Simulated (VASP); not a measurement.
# LaAs (zincblende type) (F-43m) in VASP: further runs

Runs on LaAs (zincblende type). Level: PBEsol. Tasks: single point.

All numbers are computed with VASP 6.6.1; they aren't measurements. Logs are shortened: lines on timing, memory, paths and dates and some standing lists are left out, and cuts for length are marked.

**1. The cell of the first run**

It takes space group F-43m (No. 216, cubic). Conventional cell: a = 5.332 Å, b = 5.332 Å, c = 5.332 Å, α = 90.00°, β = 90.00°, γ = 90.00°. La (site symmetry -43m) has 4 As at 2.31 Å within 3.1 Å. Within 3.1 Å of As (site symmetry -43m) lie 4 La at 2.31 Å.

**2. Single point, PBEsol (18.95 Å³/atom)**

Input file INCAR:

```
SYSTEM = LaAs
PREC = Accurate ; ENCUT = 500
EDIFF = 1E-6 ; ISMEAR = -1
SIGMA = 0.05 ; LREAL = .FALSE.
LASPH = .TRUE. ; NELM = 200
ALGO = Normal ; ISIF = 2
LWAVE = .FALSE. ; LCHARG = .FALSE.
GGA = PS ; NBANDS = 15
GGA_COMPAT = .FALSE. ; LMAXMIX = 6
```

Input file KPOINTS:

```
Automatic mesh
0
G
  12 12 12
  0 0 0
```

Input file POSCAR:

```
LaAs
1.0
    0.0000000000      2.6661844274      2.6661844274
    2.6661844274      0.0000000000      2.6661844274
    2.6661844274      2.6661844274      0.0000000000
La As
1 1
Direct
    0.0000000000      0.0000000000      0.0000000000
    0.2500000000      0.2500000000      0.2500000000
```

Potentials or basis: VASP PAW PBE potentials, release 64 (La, As).

Started as:

```console
$ cat potpaw_PBE.64/La/POTCAR potpaw_PBE.64/As/POTCAR > POTCAR
$ mpirun -np 1 vasp_std > vasp.out
```

OUTCAR:

```text
SYSTEM = LaAs
   PREC = Accurate
   ENCUT = 500
   EDIFF = 1E-6
   ISMEAR = -1
   LREAL = .FALSE.
   LASPH = .TRUE.
   NELM = 200
   ISIF = 2
   GGA = PS

 ion  position               nearest neighbor table
   1  0.000  0.000  0.000-   2 2.31   2 2.31   2 2.31   2 2.31
   2  0.250  0.250  0.250-   1 2.31   1 2.31   1 2.31   1 2.31

  LATTYP: Found a face centered cubic cell.
 ALAT       =     5.3323688548

  Lattice vectors:

 A1 = (   0.0000000000,   2.6661844274,   2.6661844274)
 A2 = (   2.6661844274,   0.0000000000,   2.6661844274)
 A3 = (   2.6661844274,   2.6661844274,   0.0000000000)

Analysis of symmetry for initial positions (statically):
=====================================================================
 Subroutine PRICEL returns:
 Original cell was already a primitive cell.

 Routine SETGRP: Setting up the symmetry group for a
 face centered cubic supercell.

 Subroutine GETGRP returns: Found 24 space group operations
 (whereof 24 operations were pure point group operations)
 out of a pool of 48 trial point group operations.

The static configuration has the point symmetry T_d .

Analysis of symmetry for dynamics (positions and initial velocities):
=====================================================================
 Subroutine PRICEL returns:
 Original cell was already a primitive cell.

 Routine SETGRP: Setting up the symmetry group for a
 face centered cubic supercell.

 Subroutine GETGRP returns: Found 24 space group operations
 (whereof 24 operations were pure point group operations)
 out of a pool of 48 trial point group operations.

The dynamic configuration has the point symmetry T_d .

 Subroutine INISYM returns: Found 24 space group operations
 (whereof 24 operations are pure point group operations),
 and found     1 'primitive' translations

----------------------------------------------------------------------------------------

                                     Primitive cell

  volume of cell :      37.9054

  direct lattice vectors                    reciprocal lattice vectors
     0.000000000  2.666184427  2.666184427    -0.187533914  0.187533914  0.187533914
     2.666184427  0.000000000  2.666184427     0.187533914 -0.187533914  0.187533914
     2.666184427  2.666184427  0.000000000     0.187533914  0.187533914 -0.187533914

  length of vectors
     3.770554177  3.770554177  3.770554177     0.324818266  0.324818266  0.324818266

  position of ions in fractional coordinates (direct lattice)
     0.000000000  0.000000000  0.000000000
     0.250000000  0.250000000  0.250000000

  ion indices of the primitive-cell ions
   primitive index   ion index
                 1           1
                 2           2

----------------------------------------------------------------------------------------

 KPOINTS: Automatic mesh

Automatic generation of k-mesh.
 Grid dimensions read from file:
 generate k-points for:   12   12   12

 Generating k-lattice:

  Cartesian coordinates                     Fractional coordinates (reciprocal lattice)
    -0.015627826  0.015627826  0.015627826     0.083333333  0.000000000  0.000000000
     0.015627826 -0.015627826  0.015627826     0.000000000  0.083333333  0.000000000
     0.015627826  0.015627826 -0.015627826     0.000000000  0.000000000  0.083333333

  Length of vectors
     0.027068189  0.027068189  0.027068189

  Shift w.r.t. Gamma in fractional coordinates (k-lattice)
     0.000000000  0.000000000  0.000000000

 Subroutine IBZKPT returns following result:
 ===========================================

 Found     72 irreducible k-points:

 Following reciprocal coordinates:
            Coordinates               Weight
  0.000000  0.000000  0.000000      1.000000
  0.083333  0.000000  0.000000      8.000000
  0.166667  0.000000  0.000000      8.000000
  0.250000  0.000000  0.000000      8.000000
  0.333333  0.000000  0.000000      8.000000
  0.416667  0.000000  0.000000      8.000000
[... 16 lines left out ...]
  0.500000  0.166667  0.000000     24.000000
 -0.416667  0.166667  0.000000     24.000000
 [... further k-points ...]
   k-points           NKPTS =     72   k-points in BZ     NKDIM =     72   number of bands    NBANDS=     15
   number of dos      NEDOS =    301   number of ions     NIONS =      2
   total plane-waves  NPLWV =  21952
   dimension x,y,z NGX =    28 NGY =   28 NGZ =   28
   dimension x,y,z NGXF=    56 NGYF=   56 NGZF=   56
   ions per type =               1   1
   NGX,Y,Z   is equivalent  to a cutoff of  12.35, 12.35, 12.35 a.u.
   NGXF,Y,Z  is equivalent  to a cutoff of  24.69, 24.69, 24.69 a.u.
 SYSTEM =  LaAs
   PREC   = accura    normal or accurate (medium, high low for compatibility)
   ISTART =      0    job   : 0-new  1-cont  2-samecut
   ICHARG =      2    charge: 1-file 2-atom 10-const
   ISPIN  =      1    spin polarized calculation?
   LNONCOLLINEAR =      F non collinear calculations
   LSORBIT =      F    spin-orbit coupling
   LASPH  =      T    aspherical Exc in radial PAW
   ENCUT  =  500.0 eV  36.75 Ry    6.06 a.u.   6.87  6.87  6.87*2*pi/ulx,y,z
   NELM   =    200;   NELMIN=  2; NELMDL= -5     # of ELM steps
   EDIFF  = 0.1E-05   stopping-criterion for ELM
   LREAL  =      F    real-space projection
   EDIFFG = 0.1E-04   stopping-criterion for IOM
   NSW    =      0    number of steps for IOM
   IBRION =     -1    ionic relax: 0-MD 1-quasi-New 2-CG
   NFREE  =      0    steps in history (QN), initial steepest desc. (CG)
   ISIF   =      2    stress and relaxation
   ISYM   =      2    0-nonsym 1-usesym 2-fastsym
   POTIM  = 0.5000    time-step for ionic-motion
   TEBEG  =    0.0;   TEEND  =   0.0 temperature during run
   PSTRESS=    0.0 pullay stress
   NELECT =      16.0000    total number of electrons
   NUPDOWN=      -1.0000    fix difference up-down
   EMIN   =  10.00;   EMAX   =-10.00  energy-range for DOS
   EFERMI =   0.00;   METHOD = LEGACY
   ISMEAR =    -1;   SIGMA  =   0.05  broadening in eV -4-tet -1-fermi 0-gaus
   EFERMI_NEDOS =   21; number of points for ismear=-14 and -15
   IALGO  =     38    algorithm
   IMIX   =      4    mixing-type and parameters
     AMIX     =   0.40;   BMIX     =  1.00
     AMIX_MAG =   1.60;   BMIX_MAG =  1.00
  volume/ion in A,a.u.               =      18.95       127.90
  Fermi-wavevector in a.u.,A,eV,Ry     =   1.228046  2.320670 20.518905  1.508097
  Thomas-Fermi vector in A             =   2.362986
   LORBIT       =      0    0 simple, 1 ext, 2 COOP (PROOUT), +10 PAW based schemes
   GGA     = PS    functional components
   LHFCALC =     F    Hartree Fock is set to
   AEXX    =    0.0000 exact exchange contribution
   IVDW    =     0    specifies the selected vdW correction
   LEPSILON=     F    determine dielectric tensor
   LRPA    =     F    only Hartree local field effects (RPA)
 non-spin polarized calculation
  energy-cutoff  :      500.00
  volume of cell :       37.91
 maximum number of plane-waves:       982
   NGX = 13   NGY = 13   NGZ = 13

 number of electron      16.0000000 magnetization

 Free energy of the ion-electron system (eV)
  ---------------------------------------------------
  ext. energy  EPLUGINS =         0.00000000
  ---------------------------------------------------
  free energy    TOTEN  =        -4.81808178 eV

  energy without entropy =       -4.81411572  energy(sigma->0) =       -4.81609875

 E-fermi :  11.1457     XC(G=0): -11.4728

 val. band max:       11.1237750457   @ k =   0.3333   0.3333   0.0000
 cond. band min:      11.1801957922   @ k =   0.5000   0.4167   0.0000
 fundamental gap:      0.0564207465
 Fermi energy:        11.1456533817

 k-point     1 :       0.0000    0.0000    0.0000
  band No.  band energies     occupation
      1     -21.0986      2.00000
      2      -4.4792      2.00000
      3      -4.4792      2.00000
      4      -4.4792      2.00000
      5       0.3751      2.00000
      6       7.0657      2.00000
      7       7.0657      2.00000
      8       7.0657      2.00000
      9      11.7316      0.00002
     10      13.5883      0.00000
     11      13.5883      0.00000
     12      14.2073      0.00000
     13      14.2073      0.00000
     14      14.2073      0.00000
     15      15.3280      0.00000

 k-point     2 :       0.0833    0.0000    0.0000
  band No.  band energies     occupation
      1     -21.0736      2.00000
      2      -4.7898      2.00000
      3      -4.5075      2.00000
      4      -4.5075      2.00000
      5       0.6581      2.00000
      6       7.0508      2.00000
      7       7.1578      2.00000
      8       7.1578      2.00000
      9      11.9904      0.00000
     10      13.2702      0.00000
     11      13.2702      0.00000
     12      14.1592      0.00000
     13      14.4952      0.00000
     14      14.4952      0.00000
     15      15.3306      0.00000

 k-point     3 :       0.1667    0.0000    0.0000
  band No.  band energies     occupation
      1     -21.0043      2.00000
      2      -5.4979      2.00000
      3      -4.5830      2.00000
      4      -4.5830      2.00000
      5       1.2365      2.00000
      6       7.1725      2.00000
      7       7.3955      2.00000
      8       7.3955      2.00000
      9      12.5382      0.00000
     10      12.8922      0.00000
     11      12.8922      0.00000
     12      14.0849      0.00000
     13      14.8164      0.00000
     14      14.8164      0.00000
     15      15.3369      0.00000

 k-point     4 :       0.2500    0.0000    0.0000
  band No.  band energies     occupation
      1     -20.9068      2.00000
      2      -6.2791      2.00000
      3      -4.6825      2.00000
      4      -4.6825      2.00000
      5       1.7069      2.00000
      6       7.6750      2.00000
      7       7.6750      2.00000
      8       7.7032      2.00000
      9      12.7713      0.00000
     10      12.7713      0.00000
     11      12.8783      0.00000
     12      14.1798      0.00000
     13      14.9686      0.00000
     14      14.9686      0.00000
     15      15.3459      0.00000
[... 307 lines left out ...]
 k-point    22 :       0.4167    0.1667    0.0000
  band No.  band energies     occupation
      1     -20.7226      2.00000
      2      -7.1267      2.00000
      3      -5.1867      2.00000
      4      -5.0266      2.00000
      5       2.5472      2.00000
      6       7.2472      2.00000
      7       8.7411      2.00000
      8       8.9745      2.00000
      9      12.4033      0.00000
     10      13.6664      0.00000
     11      13.8580      0.00000
     12      14.3616      0.00000
     13      14.8369      0.00000
     14      15.1153      0.00000
     15      15.3915      0.00000

 k-point    23 :       0.5000    0.1667    0.0000
  band No.  band energies     occupation
      1     -20.6681      2.00000
      2      -7.3959      2.00000
      3      -5.3324      2.00000
      4      -5.0279      2.00000
      5       2.6275      2.00000
      6       7.6165      2.00000
      7       8.7148      2.00000
      8       9.5389      2.00000
      9      12.6152      0.00000
     10      13.7743      0.00000
     11      13.8419      0.00000
     12      14.2322      0.00000
     13      14.8471      0.00000
     14      15.0942      0.00000
     15      15.3857      0.00000

 k-point    24 :      -0.4167    0.1667    0.0000
  band No.  band energies     occupation
      1     -20.6609      2.00000
      2      -7.4251      2.00000
      3      -5.4141      2.00000
      4      -4.9737      2.00000
      5       2.6449      2.00000
      6       7.8200      2.00000
      7       8.5802      2.00000
      8       9.7689      2.00000
      9      12.4273      0.00000
     10      13.2257      0.00000
     11      13.9312      0.00000
     12      14.4411      0.00000
     13      14.9565      0.00000
     14      15.0353      0.00000
     15      15.3755      0.00000

 [... further k-points ...]

------------------------ aborting loop because EDIFF is reached ----------------------------------------

  FORCE on cell =-STRESS in cart. coord.  units (eV):
  Direction    XX          YY          ZZ          XY          YZ          ZX
  --------------------------------------------------------------------------------------
  -------------------------------------------------------------------------------------
  Total       25.9535592     25.9535592     25.9535592      0.0000000      0.0000000     -0.0000000
  in kB     1097.0008100   1097.0008100   1097.0008100      0.0000000      0.0000000     -0.0000000
  external PRESSURE =    1097.0008100 kB  Pullay stress =       0.0000000 kB

 VOLUME and BASIS-vectors are now :
 -----------------------------------------------------------------------------
  energy-cutoff  :      500.00
  volume of cell :       37.91
      direct lattice vectors                 reciprocal lattice vectors
     0.000000000  2.666184427  2.666184427    -0.187533914  0.187533914  0.187533914
     2.666184427  0.000000000  2.666184427     0.187533914 -0.187533914  0.187533914
     2.666184427  2.666184427  0.000000000     0.187533914  0.187533914 -0.187533914

 POSITION                                       TOTAL-FORCE (eV/Angst)
 -----------------------------------------------------------------------------------
      0.00000      0.00000      0.00000         0.000000      0.000000     -0.000000
      1.33309      1.33309      1.33309        -0.000000     -0.000000      0.000000
 -----------------------------------------------------------------------------------
    total drift:                               -0.000000     -0.000000     -0.000000

  FREE ENERGIE OF THE ION-ELECTRON SYSTEM (eV)
  ---------------------------------------------------
  free  energy   TOTEN  =        -4.8180817818 eV

  energy  without entropy=       -4.8141157202  energy(sigma->0) =       -4.81609875
```

It took 47 s on 1 thread of Intel Xeon 8481C, shared host; peak memory 0.2 GiB.

What came out:

```
Free energy            : -4.8181 eV
Pressure               : 109.7 GPa
Band gap on the k mesh : zero (bands 8 and 9 overlap by 0.45 eV)
```

Levels at points of the mesh, in eV from the Fermi level:
| k point | band 6 | band 7 | band 8 | band 9 | band 10 | band 11 |
| --- | --- | --- | --- | --- | --- | --- |
| (0.00, 0.00, 0.00) | -4.08 | -4.08 | -4.08 | 0.59 | 2.44 | 2.44 |
| (0.50, 0.00, 0.00) | -3.14 | -3.14 | -0.77 | 1.72 | 2.55 | 2.55 |
| (0.50, 0.50, 0.00) | -5.41 | 0.36 | 0.36 | 1.18 | 3.01 | 3.07 |

Caveat: the cell stands under pressure; semilocal functionals underestimate gaps, and a narrow one can read as zero; the PAW data sets were made with another functional, which shifts forces and pressure a little; spin-orbit coupling is left out, which moves the levels of the heavy elements.

**3. Single point, PBEsol**

This run uses another cell than the first one, of 33.36 Å³/atom.

Input file INCAR:

```
PREC     = Accurate       # precision mode
ENCUT    = 500            # plane-wave cutoff, eV
EDIFF    = 1E-6           # SCF threshold, eV
ISMEAR   = 1              # smearing method
SIGMA    = 0.005          # smearing width, eV
LREAL    = F              # projectors in reciprocal space
LASPH    = T              # aspherical terms in the spheres
NELM     = 200            # most SCF steps
ALGO     = Normal         # electronic algorithm
ISIF     = 2              # what is computed and relaxed
LWAVE    = F              # write WAVECAR
LCHARG   = F              # write CHGCAR
GGA      = PS             # functional
NBANDS   = 15             # bands
GGA_COMPAT= F            
LMAXMIX  = 6              # l up to which the mixer works
```

Input file KPOINTS:

```
Automatic mesh
0
Gamma
  12 12 12
```

Input file POSCAR:

```
LaAs
1.0
    0.0000000000      3.2190501555      3.2190501555
    3.2190501555      0.0000000000      3.2190501555
    3.2190501555      3.2190501555      0.0000000000
La As
1 1
Direct
    0.0000000000      0.0000000000      0.0000000000
    0.2500000000      0.2500000000      0.2500000000
```

Potentials or basis: VASP PAW PBE potentials, release 64 (La, As).

Started as:

```console
$ cat potpaw_PBE.64/La/POTCAR potpaw_PBE.64/As/POTCAR > POTCAR
$ mpirun -np 1 vasp_std > vasp.out
```

It took 79 s on 1 thread of Intel Xeon 8481C, shared host; peak memory 0.27 GiB.

It converged, with:

| Item | Value |
| --- | --- |
| Free energy | -12.2000 eV |
| Pressure | 7.4 GPa |
| Band gap on the k mesh | 1.20 eV (least direct gap 1.21 eV) |

Levels at points of the mesh, in eV from the valence-band top:
| k point | band 6 | band 7 | band 8 | band 9 | band 10 | band 11 |
| --- | --- | --- | --- | --- | --- | --- |
| (0.00, 0.00, 0.00) | -1.59 | -1.59 | -1.59 | 1.52 | 2.98 | 2.98 |
| (0.50, 0.00, 0.00) | -1.34 | -1.12 | -1.12 | 2.48 | 2.80 | 2.81 |
| (0.50, 0.50, 0.00) | -2.42 | 0.00 | 0.00 | 1.32 | 2.74 | 2.99 |

Caveat: the cell stands under pressure; the PAW data sets were made with another functional, which shifts forces and pressure a little; spin-orbit coupling is left out, which moves the levels of the heavy elements. A k mesh can miss the band edges.

(Part 1 of 2 ends here.)

The gap in the log of VASP goes by the Fermi energy; the results here count the filled bands.